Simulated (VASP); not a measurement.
Method: PBEsol GGA, VASP's PBE PAW potentials (set 64) (plane waves; VASP). For the alloy's cell: Settings: 400 eV cut-off, 5×5×5 Γ-centred mesh, tetrahedra with Blöchl corrections, potentials Zn Te S.

```csv
end member,E (eV/atom),V (Å³/atom),gap (eV)
ZnS (zinc blende),-3.7936,19.20,2.09
ZnTe (zinc blende),-2.9576,27.88,1.24
```

An ordered cell with a fraction 0.25 of the second end member relaxes to

```
CELL_PARAMETERS angstrom
      5.53963     0.00000     0.00000
      0.00000     5.53963     0.00000
      0.00000     0.00000     5.53963
ATOMIC_POSITIONS crystal
  Zn 0.98470 0.98470 0.98470
  Zn 0.51530 0.51530 0.98470
  Zn 0.51530 0.98470 0.51530
  Zn 0.98470 0.51530 0.51530
  Te 0.25000 0.25000 0.25000
  S  0.75000 0.75000 0.25000
  S  0.75000 0.25000 0.75000
  S  0.25000 0.75000 0.75000
```

Unless said otherwise, spin-orbit coupling is left out, though it shifts the bands of the heavy elements here.

Problem. Estimate the mixing energy, the deviation from a linear volume and the gap.

Solution. Its energy is -3.5329 eV/atom, so the mixing energy is 52 meV/atom. The volume of 21.25 Å³/atom lies -0.6 % from the linear mean. The gap is 1.18 eV against a linear mean of 1.88 eV, a bowing parameter of 3.7 eV for this ordering.
